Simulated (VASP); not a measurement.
# ScPt3 (Pm-3m) in VASP: further runs

The runs below take ScPt3 through single point, with r2SCAN.

Everything below comes from runs of VASP 6.6.1. Logs are shortened: lines on timing, memory, paths and dates and some standing lists are left out, and cuts for length are marked.

**1. The cell of the first run**

The structure is cubic, space group Pm-3m (No. 221). Conventional cell: a = 3.965 Å, b = 3.965 Å, c = 3.965 Å, α = 90.00°, β = 90.00°, γ = 90.00°. Sc (site symmetry m-3m) has 12 Pt at 2.80 Å within 3.7 Å. Pt (site symmetry 4/mmm) has 4 Sc at 2.80 Å and 8 Pt at 2.80 Å within 3.7 Å.

**2. Single point, r2SCAN**

POSCAR reads:

```
ScPt3
1.0
    3.9647104472      0.0000000000      0.0000000000
    0.0000000000      3.9647104472      0.0000000000
    0.0000000000      0.0000000000      3.9647104472
Sc Pt
1 3
Direct
    0.0000000000      0.0000000000      0.0000000000
    0.0000000000      0.5000000000      0.5000000000
    0.5000000000      0.0000000000      0.5000000000
    0.5000000000      0.5000000000      0.0000000000
```

INCAR.step1 reads:

```
ALGO     = Normal         # electronic algorithm
EDIFF    = 1E-4           # SCF threshold, eV
ENCUT    = 520            # plane-wave cutoff, eV
GGA      = PE             # functional
ISMEAR   = -1             # smearing method
LASPH    = True           # aspherical terms in the spheres
LCHARG   = False          # write CHGCAR
LREAL    = False          # projectors in reciprocal space
LWAVE    = True           # write WAVECAR
NBANDS   = 28             # bands
NELM     = 100            # most SCF steps
PREC     = Accurate       # precision mode
SIGMA    = 0.05           # smearing width, eV
```

INCAR.step2 reads:

```
ALGO     = Normal         # electronic algorithm
EDIFF    = 1E-6           # SCF threshold, eV
ENCUT    = 520            # plane-wave cutoff, eV
ISIF     = 2              # what is computed and relaxed
ISMEAR   = -1             # smearing method
ISTART   = 1            
LASPH    = True           # aspherical terms in the spheres
LCHARG   = True           # write CHGCAR
LELF     = True           # ELF
LMIXTAU  = True         
LREAL    = False          # projectors in reciprocal space
LVHAR    = True         
LWAVE    = False          # write WAVECAR
METAGGA  = R2SCAN         # meta-GGA
NBANDS   = 28             # bands
NELM     = 100            # most SCF steps
PREC     = Accurate       # precision mode
SIGMA    = 0.05           # smearing width, eV
```

KPOINTS reads:

```
k-points
0
Gamma
  6 6 6
```

Potentials or basis: VASP PAW PBE potentials, release 64 (Sc_sv, Pt).

The run is started by

```console
$ cat potpaw_PBE.64/Sc_sv/POTCAR potpaw_PBE.64/Pt/POTCAR > POTCAR
$ cp INCAR.step1 INCAR
$ mpirun -np 1 vasp_std > vasp.out
$ cp INCAR.step2 INCAR
$ mpirun -np 1 vasp_std > vasp.out
```

OUTCAR:

```text
EDIFF = 1E-6
   ENCUT = 520
   ISIF = 2
   ISMEAR = -1
   ISTART = 1
   LASPH = True
   LREAL = False
   METAGGA = R2SCAN
   NELM = 100
   PREC = Accurate

 ion  position               nearest neighbor table
   1  0.000  0.000  0.000-   2 2.80   3 2.80   4 2.80   2 2.80   3 2.80   2 2.80   4 2.80   2 2.80
                             3 2.80   4 2.80   3 2.80   4 2.80
   2  0.000  0.500  0.500-   1 2.80   3 2.80   4 2.80   1 2.80   4 2.80   1 2.80   3 2.80   1 2.80
                             3 2.80   4 2.80   4 2.80   3 2.80
   3  0.500  0.000  0.500-   1 2.80   2 2.80   4 2.80   1 2.80   4 2.80   2 2.80   4 2.80   4 2.80
                             1 2.80   2 2.80   1 2.80   2 2.80
   4  0.500  0.500  0.000-   1 2.80   2 2.80   3 2.80   2 2.80   3 2.80   1 2.80   3 2.80   3 2.80
                             1 2.80   2 2.80   2 2.80   1 2.80

  LATTYP: Found a simple cubic cell.
 ALAT       =     3.9647104472

  Lattice vectors:

 A1 = (   3.9647104472,   0.0000000000,   0.0000000000)
 A2 = (   0.0000000000,   3.9647104472,   0.0000000000)
 A3 = (   0.0000000000,   0.0000000000,   3.9647104472)

Analysis of symmetry for initial positions (statically):
=====================================================================
 Subroutine PRICEL returns:
 Original cell was already a primitive cell.

 Routine SETGRP: Setting up the symmetry group for a
 simple cubic supercell.

 Subroutine GETGRP returns: Found 48 space group operations
 (whereof 48 operations were pure point group operations)
 out of a pool of 48 trial point group operations.

The static configuration has the point symmetry O_h .

Analysis of symmetry for dynamics (positions and initial velocities):
=====================================================================
 Subroutine PRICEL returns:
 Original cell was already a primitive cell.

 Routine SETGRP: Setting up the symmetry group for a
 simple cubic supercell.

 Subroutine GETGRP returns: Found 48 space group operations
 (whereof 48 operations were pure point group operations)
 out of a pool of 48 trial point group operations.

The dynamic configuration has the point symmetry O_h .

 Subroutine INISYM returns: Found 48 space group operations
 (whereof 48 operations are pure point group operations),
 and found     1 'primitive' translations

----------------------------------------------------------------------------------------

                                     Primitive cell

  volume of cell :      62.3210

  direct lattice vectors                    reciprocal lattice vectors
     3.964710447  0.000000000  0.000000000     0.252225229  0.000000000  0.000000000
     0.000000000  3.964710447  0.000000000     0.000000000  0.252225229  0.000000000
     0.000000000  0.000000000  3.964710447     0.000000000  0.000000000  0.252225229

  length of vectors
     3.964710447  3.964710447  3.964710447     0.252225229  0.252225229  0.252225229

  position of ions in fractional coordinates (direct lattice)
     0.000000000  0.000000000  0.000000000
     0.000000000  0.500000000  0.500000000
     0.500000000  0.000000000  0.500000000
     0.500000000  0.500000000  0.000000000

  ion indices of the primitive-cell ions
   primitive index   ion index
                 1           1
                 2           2
                 3           3
                 4           4

----------------------------------------------------------------------------------------

 KPOINTS: k-points

Automatic generation of k-mesh.
 Grid dimensions read from file:
 generate k-points for:    6    6    6

 Generating k-lattice:

  Cartesian coordinates                     Fractional coordinates (reciprocal lattice)
     0.042037538  0.000000000  0.000000000     0.166666667  0.000000000  0.000000000
     0.000000000  0.042037538  0.000000000     0.000000000  0.166666667  0.000000000
     0.000000000  0.000000000  0.042037538     0.000000000  0.000000000  0.166666667

  Length of vectors
     0.042037538  0.042037538  0.042037538

  Shift w.r.t. Gamma in fractional coordinates (k-lattice)
[... 46 lines left out ...]
  ext. energy  EPLUGINS =         0.00000000
  ---------------------------------------------------
  free energy    TOTEN  =      -170.37116184 eV

  energy without entropy =     -170.34418714  energy(sigma->0) =     -170.35767449

 E-fermi :   9.4934     XC(G=0): -14.0209

 val. band max:        9.4894400363   @ k =   0.0000   0.0000   0.0000
 cond. band min:       9.5235219129   @ k =   0.3333   0.1667   0.1667
 fundamental gap:      0.0340818766
 Fermi energy:         9.4933818048

 k-point     1 :       0.0000    0.0000    0.0000
  band No.  band energies     occupation
      1     -41.6316      2.00000
      2     -19.3194      2.00000
      3     -19.3194      2.00000
      4     -19.3194      2.00000
      5       0.1089      2.00000
      6       2.9961      2.00000
[... 20 lines left out ...]
     27      14.1571      0.00000
     28      14.1571      0.00000

 k-point     2 :       0.1667    0.0000    0.0000
  band No.  band energies     occupation
      1     -41.6307      2.00000
      2     -19.3338      2.00000
      3     -19.3214      2.00000
      4     -19.3214      2.00000
      5       0.4787      2.00000
      6       3.2171      2.00000
[... 20 lines left out ...]
     27      14.8413      0.00000
     28      14.8413      0.00000

 k-point     3 :       0.3333    0.0000    0.0000
  band No.  band energies     occupation
      1     -41.6289      2.00000
      2     -19.3625      2.00000
      3     -19.3257      2.00000
      4     -19.3257      2.00000
      5       1.4743      2.00000
      6       3.5950      2.00000
[... 20 lines left out ...]
     27      16.7668      0.00000
     28      16.7668      0.00000

 k-point     4 :       0.5000    0.0000    0.0000
  band No.  band energies     occupation
      1     -41.6280      2.00000
      2     -19.3768      2.00000
      3     -19.3278      2.00000
      4     -19.3278      2.00000
      5       2.3247      2.00000
      6       3.5929      2.00000
[... 454 lines left out ...]
     27      14.0542      0.00000
     28      14.6024      0.00000

 k-point    19 :       0.5000    0.5000    0.3333
  band No.  band energies     occupation
      1     -41.6267      2.00000
      2     -19.3492      2.00000
      3     -19.3492      2.00000
      4     -19.3427      2.00000
      5       2.9817      2.00000
      6       2.9817      2.00000
[... 20 lines left out ...]
     27      13.4814      0.00000
     28      14.1848      0.00000

 k-point    20 :       0.5000    0.5000    0.5000
  band No.  band energies     occupation
      1     -41.6267      2.00000
      2     -19.3451      2.00000
      3     -19.3451      2.00000
      4     -19.3451      2.00000
      5       2.7771      2.00000
      6       2.7771      2.00000
[... 20 lines left out ...]
     27      13.6920      0.00000
     28      13.6920      0.00000

------------------------ aborting loop because EDIFF is reached ----------------------------------------

  FORCE on cell =-STRESS in cart. coord.  units (eV):
  Direction    XX          YY          ZZ          XY          YZ          ZX
  --------------------------------------------------------------------------------------
  -------------------------------------------------------------------------------------
  Total        1.2131925      1.2131925      1.2131925      0.0000000      0.0000000     -0.0000000
  in kB       31.1893180     31.1893180     31.1893180      0.0000000      0.0000000     -0.0000000
  external PRESSURE =      31.1893180 kB  Pullay stress =       0.0000000 kB

 VOLUME and BASIS-vectors are now :
 -----------------------------------------------------------------------------
  energy-cutoff  :      520.00
  volume of cell :       62.32
      direct lattice vectors                 reciprocal lattice vectors
     3.964710447  0.000000000  0.000000000     0.252225229  0.000000000  0.000000000
     0.000000000  3.964710447  0.000000000     0.000000000  0.252225229  0.000000000
     0.000000000  0.000000000  3.964710447     0.000000000  0.000000000  0.252225229

 POSITION                                       TOTAL-FORCE (eV/Angst)
 -----------------------------------------------------------------------------------
      0.00000      0.00000      0.00000         0.000000      0.000000      0.000000
      0.00000      1.98236      1.98236         0.000000      0.000000      0.000000
      1.98236      0.00000      1.98236         0.000000      0.000000      0.000000
      1.98236      1.98236      0.00000         0.000000      0.000000      0.000000
 -----------------------------------------------------------------------------------
    total drift:                                0.000000      0.000000     -0.000000

  FREE ENERGIE OF THE ION-ELECTRON SYSTEM (eV)
  ---------------------------------------------------
  free  energy   TOTEN  =      -170.3711618379 eV

  energy  without entropy=     -170.3441871411  energy(sigma->0) =     -170.35767449
```

Run time: 1.7 min. Hardware: 1 thread of Intel Xeon 6975P-C (Granite Rapids), shared host; peak memory 0.18 GiB.

What came out:

```
Free energy            : -170.3712 eV
Pressure               : 3.1 GPa
Band gap on the k mesh : zero (an odd number of electrons rules out a gap without spin polarisation)
```

Levels at points of the mesh, in eV from the Fermi level:
```tsv
k point	band 17	band 18	band 19	band 20	band 21	band 22	band 23	band 24	band 25	band 26
(0.00, 0.00, 0.00)	0.00	0.56	0.56	0.56	2.58	2.58	2.58	3.58	3.58	4.66
(0.50, 0.00, 0.00)	-2.05	-2.05	-2.04	-0.87	0.57	1.92	1.92	2.95	3.13	4.56
(0.50, 0.50, 0.00)	-2.52	-2.52	-1.75	-1.64	-1.04	2.09	2.09	2.54	2.54	3.14
(0.50, 0.50, 0.50)	-0.16	0.08	0.08	0.08	0.45	0.45	0.45	2.83	2.83	2.83
```

Caveat: the cell stands under pressure; the PAW data sets were made with another functional, which shifts forces and pressure a little; spin-orbit coupling is left out, which moves the levels of the heavy elements.

**3. Single point, r2SCAN**

This run uses another cell than the first one, of 15.74 Å³/atom.

POSCAR reads:

```
ScPt3
1.0
    3.9780149444      0.0000000000      0.0000000000
    0.0000000000      3.9780149444      0.0000000000
    0.0000000000      0.0000000000      3.9780149444
Sc Pt
1 3
Direct
    0.0000000000      0.0000000000      0.0000000000
    0.0000000000      0.5000000000      0.5000000000
    0.5000000000      0.0000000000      0.5000000000
    0.5000000000      0.5000000000      0.0000000000
```

INCAR.step1 reads:

```
SYSTEM = ScPt3
ALGO     = Normal         ! electronic algorithm
EDIFF    = 1E-4           ! SCF threshold, eV
ENCUT    = 520            ! plane-wave cutoff, eV
GGA      = PE             ! functional
ISMEAR   = -1             ! smearing method
LASPH    = .True.         ! aspherical terms in the spheres
LCHARG   = .False.        ! write CHGCAR
LREAL    = .False.        ! projectors in reciprocal space
LWAVE    = .True.         ! write WAVECAR
NBANDS   = 28             ! bands
NELM     = 100            ! most SCF steps
PREC     = Accurate       ! precision mode
SIGMA    = 0.05           ! smearing width, eV
```

INCAR.step2 reads:

```
SYSTEM = ScPt3
ALGO     = Normal         ! electronic algorithm
EDIFF    = 1E-6           ! SCF threshold, eV
ENCUT    = 520            ! plane-wave cutoff, eV
ISIF     = 2              ! what is computed and relaxed
ISMEAR   = -1             ! smearing method
ISTART   = 1            
LASPH    = .True.         ! aspherical terms in the spheres
LCHARG   = .False.        ! write CHGCAR
LMIXTAU  = .True.       
LREAL    = .False.        ! projectors in reciprocal space
LWAVE    = .False.        ! write WAVECAR
METAGGA  = R2SCAN         ! meta-GGA
NBANDS   = 28             ! bands
NELM     = 100            ! most SCF steps
PREC     = Accurate       ! precision mode
SIGMA    = 0.05           ! smearing width, eV
```

KPOINTS reads:

```
k-points
0
Gamma
  6 6 6
  0 0 0
```

Potentials or basis: VASP PAW PBE potentials, release 64 (Sc_sv, Pt).

The run is started by

```console
$ cat potpaw_PBE.64/Sc_sv/POTCAR potpaw_PBE.64/Pt/POTCAR > POTCAR
$ cp INCAR.step1 INCAR
$ mpirun -np 1 vasp_std > vasp.out
$ cp INCAR.step2 INCAR
$ mpirun -np 1 vasp_std > vasp.out
```

Wall time 92 s (1 thread of Intel Xeon 6975P-C (Granite Rapids), shared host); peak memory 0.19 GiB.

The run converged. Its results:

| Quantity | Value |
| --- | --- |
| Free energy | -170.3792 eV |
| Pressure | 0.8 GPa |
| Band gap on the k mesh | zero (an odd number of electrons rules out a gap without spin polarisation) |

Levels at points of the mesh, in eV from the Fermi level:
| k point | band 18 | band 19 | band 20 | band 21 | band 22 | band 23 | band 24 | band 25 |
| --- | --- | --- | --- | --- | --- | --- | --- | --- |
| (0.00, 0.00, 0.00) | 0.55 | 0.55 | 0.55 | 2.57 | 2.57 | 2.57 | 3.54 | 3.54 |
| (0.50, 0.00, 0.00) | -2.02 | -2.02 | -0.86 | 0.55 | 1.91 | 1.91 | 2.92 | 3.11 |
| (0.50, 0.50, 0.00) | -2.48 | -1.73 | -1.61 | -1.01 | 2.05 | 2.05 | 2.53 | 2.53 |
| (0.50, 0.50, 0.50) | 0.08 | 0.08 | 0.08 | 0.46 | 0.46 | 0.46 | 2.79 | 2.79 |

Caveat: the PAW data sets were made with another functional, which shifts forces and pressure a little; spin-orbit coupling is left out, which moves the levels of the heavy elements.

**4. Single point, r2SCAN**

This run uses another cell than the first one, of 15.74 Å³/atom.

POSCAR is that of step 3.

INCAR.step1 reads:

```
PREC = Accurate ; ENCUT = 520
ISMEAR = -1 ; SIGMA = 0.05
LREAL = False ; LASPH = True
NELM = 100 ; NBANDS = 28
GGA = PE ; ALGO = Normal
EDIFF = 1E-4 ; LWAVE = True
LCHARG = False
```

INCAR.step2 reads:

```
PREC = Accurate ; ENCUT = 520
EDIFF = 1E-7 ; ISMEAR = -1
SIGMA = 0.05 ; LREAL = False
LASPH = True ; NELM = 100
ALGO = Normal ; ISIF = 2
LWAVE = False ; LCHARG = False
METAGGA = R2SCAN ; LMIXTAU = True
NBANDS = 28 ; ISTART = 1
```

KPOINTS reads:

```
regular mesh
0
Gamma
  6 6 6
```

The run is started by

```console
$ cat potpaw_PBE.64/Sc_sv/POTCAR potpaw_PBE.64/Pt/POTCAR > POTCAR
$ cp INCAR.step1 INCAR
$ mpirun -np 1 vasp_std > vasp.out
$ cp INCAR.step2 INCAR
$ mpirun -np 1 vasp_std > vasp.out
```

It took 94 s on 1 thread of Intel Xeon 6975P-C (Granite Rapids), shared host; peak memory 0.18 GiB.

The run converged. Its results:

- Free energy: -170.3792 eV
- Pressure: 0.8 GPa
- Band gap on the k mesh: zero (an odd number of electrons rules out a gap without spin polarisation)

Levels at points of the mesh, in eV from the Fermi level:
| k point | band 17 | band 18 | band 19 | band 20 | band 21 | band 22 | band 23 | band 24 | band 25 | band 26 |
| --- | --- | --- | --- | --- | --- | --- | --- | --- | --- | --- |
| (0.00, 0.00, 0.00) | -0.01 | 0.55 | 0.55 | 0.55 | 2.57 | 2.57 | 2.57 | 3.54 | 3.54 | 4.61 |
| (0.50, 0.00, 0.00) | -2.02 | -2.02 | -2.02 | -0.86 | 0.55 | 1.91 | 1.91 | 2.92 | 3.11 | 4.51 |
| (0.50, 0.50, 0.00) | -2.48 | -2.48 | -1.73 | -1.61 | -1.01 | 2.05 | 2.05 | 2.53 | 2.53 | 3.12 |
| (0.50, 0.50, 0.50) | -0.12 | 0.08 | 0.08 | 0.08 | 0.46 | 0.46 | 0.46 | 2.79 | 2.79 | 2.79 |

Caveat: the PAW data sets were made with another functional, which shifts forces and pressure a little; spin-orbit coupling is left out, which moves the levels of the heavy elements.

**5. Single point, r2SCAN**

This run uses another cell than the first one, of 15.90 Å³/atom.

POSCAR reads:

```
ScPt3
1.0
    3.9912310380      0.0000000000      0.0000000000
    0.0000000000      3.9912310380      0.0000000000
    0.0000000000      0.0000000000      3.9912310380
Sc Pt
1 3
Direct
    0.0000000000      0.0000000000      0.0000000000
    0.0000000000      0.5000000000      0.5000000000
    0.5000000000      0.0000000000      0.5000000000
    0.5000000000      0.5000000000      0.0000000000
```

INCAR.step1 reads:

```
PREC = Accurate
ENCUT = 520
ISMEAR = -1
SIGMA = 0.05
LREAL = F
LASPH = T
NELM = 80
NBANDS = 28
GGA = PE
ALGO = Normal
EDIFF = 1E-4
LWAVE = T
LCHARG = F
```

INCAR.step2 reads:

```
PREC = Accurate
ENCUT = 520
EDIFF = 1E-7
ISMEAR = -1
SIGMA = 0.05
LREAL = F
LASPH = T
NELM = 80
ALGO = Normal
ISIF = 2
LWAVE = F
LCHARG = F
METAGGA = R2SCAN
LMIXTAU = T
NBANDS = 28
ISTART = 1
```

KPOINTS reads:

```
Automatic mesh
0
Gamma
  6 6 6
```

The run is started by

```console
$ cat potpaw_PBE.64/Sc_sv/POTCAR potpaw_PBE.64/Pt/POTCAR > POTCAR
$ cp INCAR.step1 INCAR
$ mpirun -np 1 vasp_std > vasp.out
$ cp INCAR.step2 INCAR
$ mpirun -np 1 vasp_std > vasp.out
```

Wall time 93 s (1 thread of Intel Xeon 6975P-C (Granite Rapids), shared host); peak memory 0.19 GiB.

It converged, with:

* Free energy: -170.3785 eV
* Pressure: -1.3 GPa
* Band gap on the k mesh: zero (an odd number of electrons rules out a gap without spin polarisation)

Levels at points of the mesh, in eV from the Fermi level:
```csv
k point,band 19,band 20,band 21,band 22,band 23,band 24
"(0.00, 0.00, 0.00)",0.54,0.54,2.56,2.56,2.56,3.50
"(0.50, 0.00, 0.00)",-1.99,-0.85,0.54,1.90,1.90,2.89
"(0.50, 0.50, 0.00)",-1.71,-1.59,-0.98,2.02,2.02,2.51
"(0.50, 0.50, 0.50)",0.07,0.07,0.46,0.46,0.46,2.76
```

Caveat: the PAW data sets were made with another functional, which shifts forces and pressure a little; spin-orbit coupling is left out, which moves the levels of the heavy elements.

**6. The runs side by side**

| cell | gap on the mesh (eV) | pressure (GPa) |
| --- | --- | --- |
| a = 3.965 Å, 4 atoms | none | 3.1 |
| a = 3.978 Å, 4 atoms | none | 0.8 |
| a = 3.991 Å, 4 atoms | none | -1.3 |

Alike in all rows: task single point; level r2SCAN; potentials or basis VASP PAW PBE potentials, release 64 (Sc_sv, Pt); no spin polarisation; k mesh 6 × 6 × 6; cutoff (eV) 520; smearing fermi-dirac 0.05 eV.

Caveats: the PAW data sets were made with another functional, which shifts forces and pressure a little; spin-orbit coupling is left out, which moves the levels of the heavy elements; the cell stands under pressure (at least some runs).

Total energies depend on the potentials used, so only differences within one code and one set of settings carry meaning.

The gap in the log of VASP goes by the Fermi energy; the results here count the filled bands.